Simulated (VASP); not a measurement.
# NbWS4 (Pm) in VASP: relaxation of shape and atoms at fixed volume with PBE

Aim: the relaxation of shape and atoms at fixed volume of NbWS4 with PBE.

Program: VASP 6.6.1. These are calculated values, not measurements. Logs are shortened: lines on timing, memory, paths and dates and some standing lists are left out, and cuts for length are marked.

## 1. The cell of the first run

It takes space group Pm (No. 6, monoclinic). Conventional cell: a = 5.601 Å, b = 3.226 Å, c = 6.451 Å, α = 90.00°, β = 106.93°, γ = 90.00°. Within 3.3 Å of Nb (site symmetry m) lie 6 S at 2.43 to 2.45 Å and 4 W at 3.19 to 3.27 Å and 2 Nb at 3.23 Å. W (site symmetry m) has 6 S at 2.39 to 2.40 Å and 4 Nb at 3.19 to 3.27 Å and 2 W at 3.23 Å within 3.3 Å. S (site symmetry m) has 1 W at 2.39 Å and 2 Nb at 2.43 Å and 7 S at 3.11 to 3.28 Å within 3.3 Å. Within 3.3 Å of S (site symmetry m) lie 1 W at 2.39 Å and 2 Nb at 2.43 Å and 7 S at 3.11 to 3.28 Å. Within 3.3 Å of S (site symmetry m) lie 2 W at 2.40 Å and 1 Nb at 2.45 Å and 7 S at 3.04 to 3.28 Å. S (site symmetry m) has 2 W at 2.40 Å and 1 Nb at 2.45 Å and 7 S at 3.04 to 3.28 Å within 3.3 Å.

## 2. Relaxation of shape and atoms at fixed volume, PBE (18.58 Å³/atom)

INCAR reads:

```
PREC     = Accurate       # precision mode
ENCUT    = 600            # plane-wave cutoff, eV
EDIFF    = 1E-7           # SCF threshold, eV
ISMEAR   = 0              # smearing method
SIGMA    = 0.1            # smearing width, eV
LREAL    = False          # projectors in reciprocal space
LASPH    = True           # aspherical terms in the spheres
NELM     = 100            # most SCF steps
ALGO     = Normal         # electronic algorithm
ISIF     = 4              # what is computed and relaxed
LWAVE    = False          # write WAVECAR
LCHARG   = False          # write CHGCAR
GGA      = PE             # functional
IBRION   = 2              # ionic algorithm
NSW      = 50             # ionic steps
EDIFFG   = -0.01          # ionic threshold
```

KPOINTS reads:

```
regular mesh
0
Gamma
  6 10 6
```

POSCAR reads:

```
NbWS4
1.0
    5.6010462016      0.0000000000      0.0549099098
    0.0000000000      3.2258550382      0.0000000000
   -1.9385283970      0.0000000000      6.1523305446
Nb W S
1 1 4
Direct
    0.9954575700      0.0000000000      0.9997860466
    0.5041979018      0.5000000000     -0.0000401427
    0.7438458954      0.5000000000      0.7481835931
    0.9128513795      0.5000000000      0.2520705927
    0.2562628023      0.0000000000      0.7536247423
    0.4213844510      0.0000000000      0.2463751679
```

Potentials or basis: VASP PAW PBE potentials, release 64 (Nb_sv, W_sv, S).

Launch:

```sh
$ cat potpaw_PBE.64/Nb_sv/POTCAR potpaw_PBE.64/W_sv/POTCAR potpaw_PBE.64/S/POTCAR > POTCAR
$ mpirun -np 1 vasp_std > vasp.out
```

OUTCAR:

```text
PREC = Accurate
   ENCUT = 600
   EDIFF = 1E-7
   ISMEAR = 0
   LREAL = False
   LASPH = True
   NELM = 100
   ISIF = 4
   GGA = PE
   IBRION = 2
   NSW = 50
   EDIFFG = -0.01

 ion  position               nearest neighbor table
   1  0.995  0.000  1.000-   3 2.43   3 2.43   4 2.43   4 2.43   5 2.45   6 2.45   2 3.19   2 3.19

   2  0.504  0.500  1.000-   3 2.39   4 2.39   5 2.40   5 2.40   6 2.40   6 2.40   1 3.19   1 3.19

   3  0.744  0.500  0.748-   2 2.39   1 2.43   1 2.43
   4  0.913  0.500  0.252-   2 2.39   1 2.43   1 2.43
   5  0.256  0.000  0.754-   2 2.40   2 2.40   1 2.45
   6  0.421  0.000  0.246-   2 2.40   2 2.40   1 2.45

  LATTYP: Found a simple monoclinic cell.
 ALAT       =     5.6013153500
 B/A-ratio  =     0.5759102705
 C/A-ratio  =     1.1516060735
 COS(beta)  =    -0.2911590048

  Lattice vectors:

 A1 = (   5.6010462016,   0.0000000000,   0.0549099098)
 A2 = (   0.0000000000,   3.2258550382,   0.0000000000)
 A3 = (  -1.9385283970,   0.0000000000,   6.1523305446)

Analysis of symmetry for initial positions (statically):
=====================================================================
 Subroutine PRICEL returns:
 Original cell was already a primitive cell.

 Routine SETGRP: Setting up the symmetry group for a
 simple monoclinic supercell.

 Subroutine GETGRP returns: Found  2 space group operations
 (whereof  2 operations were pure point group operations)
 out of a pool of  4 trial point group operations.

The static configuration has the point symmetry C_1h.

Analysis of symmetry for dynamics (positions and initial velocities):
=====================================================================
 Subroutine PRICEL returns:
 Original cell was already a primitive cell.

 Routine SETGRP: Setting up the symmetry group for a
 simple monoclinic supercell.

 Subroutine GETGRP returns: Found  2 space group operations
 (whereof  2 operations were pure point group operations)
 out of a pool of  4 trial point group operations.

The dynamic configuration has the point symmetry C_1h.

 Subroutine INISYM returns: Found  2 space group operations
 (whereof  2 operations are pure point group operations),
 and found     1 'primitive' translations

----------------------------------------------------------------------------------------

                                     Primitive cell

  volume of cell :     111.5047

  direct lattice vectors                    reciprocal lattice vectors
     5.601046202  0.000000000  0.054909910     0.177988273  0.000000000  0.056082052
     0.000000000  3.225855038  0.000000000     0.000000000  0.309995331  0.000000000
    -1.938528397  0.000000000  6.152330545    -0.001588556  0.000000000  0.162039496

  length of vectors
     5.601315350  3.225855038  6.450508777     0.186614635  0.309995331  0.162047282

  position of ions in fractional coordinates (direct lattice)
     0.995457570  0.000000000  0.999786047
     0.504197902  0.500000000  0.999959857
     0.743845895  0.500000000  0.748183593
     0.912851379  0.500000000  0.252070593
     0.256262802  0.000000000  0.753624742
     0.421384451  0.000000000  0.246375168

  ion indices of the primitive-cell ions
   primitive index   ion index
                 1           1
                 2           2
                 3           3
                 4           4
                 5           5
                 6           6

----------------------------------------------------------------------------------------

 KPOINTS: regular mesh

Automatic generation of k-mesh.
 Grid dimensions read from file:
 generate k-points for:    6   10    6

 Generating k-lattice:

  Cartesian coordinates                     Fractional coordinates (reciprocal lattice)
     0.029664712  0.000000000  0.009347009     0.166666667  0.000000000 -0.000000000
     0.000000000  0.030999533  0.000000000     0.000000000  0.100000000  0.000000000
    -0.000264759  0.000000000  0.027006583     0.000000000  0.000000000  0.166666667

  Length of vectors
     0.031102439  0.030999533  0.027007880

  Shift w.r.t. Gamma in fractional coordinates (k-lattice)
     0.000000000  0.000000000  0.000000000

 Subroutine IBZKPT returns following result:
 ===========================================

 Found    120 irreducible k-points:

 Following reciprocal coordinates:
            Coordinates               Weight
  0.000000  0.000000  0.000000      1.000000
  0.166667  0.000000  0.000000      2.000000
  0.333333  0.000000  0.000000      2.000000
  0.500000  0.000000  0.000000      1.000000
  0.000000  0.100000  0.000000      2.000000
  0.166667  0.100000  0.000000      4.000000
[... 16 lines left out ...]
  0.333333  0.500000  0.000000      2.000000
  0.500000  0.500000  0.000000      1.000000
 [... further k-points ...]
   k-points           NKPTS =    120   k-points in BZ     NKDIM =    120   number of bands    NBANDS=     30
   number of dos      NEDOS =    301   number of ions     NIONS =      6
   total plane-waves  NPLWV =  72576
   dimension x,y,z NGX =    48 NGY =   28 NGZ =   54
   dimension x,y,z NGXF=    96 NGYF=   56 NGZF=  108
   ions per type =               1   1   4
   NGX,Y,Z   is equivalent  to a cutoff of  14.25, 14.43, 13.92 a.u.
   NGXF,Y,Z  is equivalent  to a cutoff of  28.49, 28.86, 27.83 a.u.
 SYSTEM =  unknown system
   PREC   = accura    normal or accurate (medium, high low for compatibility)
   ISTART =      0    job   : 0-new  1-cont  2-samecut
   ICHARG =      2    charge: 1-file 2-atom 10-const
   ISPIN  =      1    spin polarized calculation?
   LNONCOLLINEAR =      F non collinear calculations
   LSORBIT =      F    spin-orbit coupling
   LASPH  =      T    aspherical Exc in radial PAW
   ENCUT  =  600.0 eV  44.10 Ry    6.64 a.u.  11.19  6.44 12.88*2*pi/ulx,y,z
   NELM   =    100;   NELMIN=  2; NELMDL= -5     # of ELM steps
   EDIFF  = 0.1E-06   stopping-criterion for ELM
   LREAL  =      F    real-space projection
   EDIFFG = -.1E-01   stopping-criterion for IOM
   NSW    =     50    number of steps for IOM
   IBRION =      2    ionic relax: 0-MD 1-quasi-New 2-CG
   NFREE  =      1    steps in history (QN), initial steepest desc. (CG)
   ISIF   =      4    stress and relaxation
   ISYM   =      2    0-nonsym 1-usesym 2-fastsym
   POTIM  = 0.5000    time-step for ionic-motion
   TEBEG  =    0.0;   TEEND  =   0.0 temperature during run
   PSTRESS=    0.0 pullay stress
   NELECT =      51.0000    total number of electrons
   NUPDOWN=      -1.0000    fix difference up-down
   EMIN   =  10.00;   EMAX   =-10.00  energy-range for DOS
   EFERMI =   0.00;   METHOD = LEGACY
   ISMEAR =     0;   SIGMA  =   0.10  broadening in eV -4-tet -1-fermi 0-gaus
   EFERMI_NEDOS =   21; number of points for ismear=-14 and -15
   IALGO  =     38    algorithm
   IMIX   =      4    mixing-type and parameters
     AMIX     =   0.40;   BMIX     =  1.00
     AMIX_MAG =   1.60;   BMIX_MAG =  1.00
  volume/ion in A,a.u.               =      18.58       125.41
  Fermi-wavevector in a.u.,A,eV,Ry     =   1.261345  2.383596 21.646746  1.590991
  Thomas-Fermi vector in A             =   2.394809
   LORBIT       =      0    0 simple, 1 ext, 2 COOP (PROOUT), +10 PAW based schemes
   GGA     = PE    functional components
   LHFCALC =     F    Hartree Fock is set to
   AEXX    =    0.0000 exact exchange contribution
   IVDW    =     0    specifies the selected vdW correction
   LEPSILON=     F    determine dielectric tensor
   LRPA    =     F    only Hartree local field effects (RPA)
 conjugate gradient relaxation of ions
 non-spin polarized calculation
 Gauss-broadening in eV      SIGMA  =   0.10
  energy-cutoff  :      600.00
  volume of cell :      111.50
 maximum number of plane-waves:      3763
 NGX is ok and might be reduce to    48
   NGX = 23   NGY = 13   NGZ = 25

--------------------------------------- Ionic step        1  -------------------------------------------

 number of electron      51.0000001 magnetization

 Free energy of the ion-electron system (eV)
  ---------------------------------------------------
  ext. energy  EPLUGINS =         0.00000000
  ---------------------------------------------------
  free energy    TOTEN  =       -45.17627371 eV

  energy without entropy =      -45.16553584  energy(sigma->0) =      -45.17090477

------------------------ aborting loop because EDIFF is reached ----------------------------------------

  FORCE on cell =-STRESS in cart. coord.  units (eV):
  Direction    XX          YY          ZZ          XY          YZ          ZX
  --------------------------------------------------------------------------------------
  -------------------------------------------------------------------------------------
  Total        4.1138367      4.1425829      4.2451014      0.0000000      0.0000000     -0.0011451
  in kB       59.1104833     59.5235283     60.9965868      0.0000000      0.0000000     -0.0164542
  external PRESSURE =      59.8768661 kB  Pullay stress =       0.0000000 kB
[... 265 lines left out ...]
  energy  without entropy=      -45.2074913325  energy(sigma->0) =      -45.21299156

--------------------------------------- Ionic step        8  -------------------------------------------

 number of electron      51.0000002 magnetization

 Free energy of the ion-electron system (eV)
  ---------------------------------------------------
  ext. energy  EPLUGINS =         0.00000000
  ---------------------------------------------------
  free energy    TOTEN  =       -45.21852081 eV

  energy without entropy =      -45.20750827  energy(sigma->0) =      -45.21301454

 E-fermi :   6.5110     XC(G=0): -10.6766

 val. band max:        6.4958089934   @ k =  -0.3333   0.1000   0.1667
 cond. band min:       6.5159389452   @ k =   0.1667   0.4000   0.1667
 fundamental gap:      0.0201299518
 Fermi energy:         6.5109646599

 k-point     1 :       0.0000    0.0000    0.0000
  band No.  band energies     occupation
      1     -67.5881      2.00000
      2     -48.2247      2.00000
      3     -31.8309      2.00000
      4     -31.7846      2.00000
      5     -31.7206      2.00000
      6     -24.3558      2.00000
[... 781 lines left out ...]
     29       9.7628      0.00000
     30      10.0521      0.00000

 [... further k-points ...]

------------------------ aborting loop because EDIFF is reached ----------------------------------------

  FORCE on cell =-STRESS in cart. coord.  units (eV):
  Direction    XX          YY          ZZ          XY          YZ          ZX
  --------------------------------------------------------------------------------------
  -------------------------------------------------------------------------------------
  Total        1.5396643      1.5513696      1.5424159      0.0000000      0.0000000      0.0064444
  in kB       22.1229735     22.2911641     22.1625106      0.0000000      0.0000000      0.0925981
  external PRESSURE =      22.1922160 kB  Pullay stress =       0.0000000 kB
[... 21 lines left out ...]
  FREE ENERGIE OF THE ION-ELECTRON SYSTEM (eV)
  ---------------------------------------------------
  free  energy   TOTEN  =       -45.2185208110 eV

  energy  without entropy=      -45.2075082671  energy(sigma->0) =      -45.21301454

 reached required accuracy - stopping structural energy minimisation
```

It took 18 min on 1 thread of Intel Xeon 6975P-C (Granite Rapids), shared host; peak memory 0.62 GiB.

Results:

| Item | Value |
| --- | --- |
| Free energy | -45.2185 eV |
| Energy gained by relaxing | 7.0 meV/atom |
| Ionic steps | 8 |
| Pressure after relaxing | 2.2 GPa |
| Largest force after relaxing | 0.010 eV/Å |
| Band gap on the k mesh | zero (an odd number of electrons rules out a gap without spin polarisation) |

Forces in eV/Å, atoms in the order of the input:
```
Nb   0.003  0.000 -0.004
W    0.006  0.000 -0.008
S    0.000  0.000  0.006
S    0.003  0.000  0.001
S   -0.005  0.000  0.003
S   -0.006  0.000  0.003
```

The path:
| step | energy change (eV) | largest force (eV/Å) | pressure (GPa) | volume (Å³) |
| --- | --- | --- | --- | --- |
| 1 | 0.0000 | 0.5379 | 5.99 | 111.50 |
| 2 | -0.0289 | 0.0513 | 3.55 | 111.50 |
| 3 | -0.0291 | 0.0371 | 3.38 | 111.50 |
| 4 | -0.0399 | 0.0299 | 2.73 | 111.50 |
| 5 | -0.0420 | 0.0534 | 2.30 | 111.50 |
| 6 | -0.0422 | 0.0217 | 2.22 | 111.50 |
| 7 | -0.0422 | 0.0194 | 2.23 | 111.50 |
| 8 | -0.0422 | 0.0097 | 2.22 | 111.50 |

Final structure:
```
Nb W S
1.0
     5.64228    0.00000    0.05517
     0.00000    3.24970    0.00000
    -1.95164    0.00000    6.06220
Nb W S
1 1 4
Direct
  0.99549 0.00000 0.99970
  0.50413 0.50000 0.99996
  0.74191 0.50000 0.74148
  0.91543 0.50000 0.25887
  0.25375 0.00000 0.74697
  0.42329 0.00000 0.25303
```

Caveat: spin-orbit coupling is left out, which moves the levels of the heavy elements; this functional lacks dispersion, which binds layers or chains, so the pressure and a relaxed spacing across them are unreliable.

The gap in the log of VASP goes by the Fermi energy; the results here count the filled bands.